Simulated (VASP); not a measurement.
Consider the following.

```xyz
2
Lattice="0.0000 3.0355 3.0355 3.0355 0.0000 3.0355 3.0355 3.0355 0.0000" Properties=species:S:1:pos:R:3 pbc="T T T"
Sr     0.0000     0.0000     0.0000
Se     3.0355     3.0355     3.0355
```

Level of theory: LDA (Ceperley-Alder, Perdew-Zunger), VASP's LDA PAW potentials (set 64) (plane waves; VASP). Settings: 520 eV cut-off, 8×8×8 Γ-centred mesh, Gaussian smearing of 0.050 eV, potentials Sr_sv Se.

Q: Estimate the energy per atom (σ→0), pressure, band gap (on the k-mesh) with the smallest direct gap where there is one.

A: 
```
Property                                      Value
-----------------------------------  --------------
band gap (on the k-mesh)                    1.80 eV
smallest direct gap (on the k-mesh)         2.41 eV
energy per atom (σ→0)                -5.146 eV/atom
pressure                                   1.62 GPa
```

Total energies compare only between runs with the same potentials, cut-off and functional.

The compound is SrSe in the rock salt structure. This cell is one point of a volume scan, at 0.97 of the reference volume.
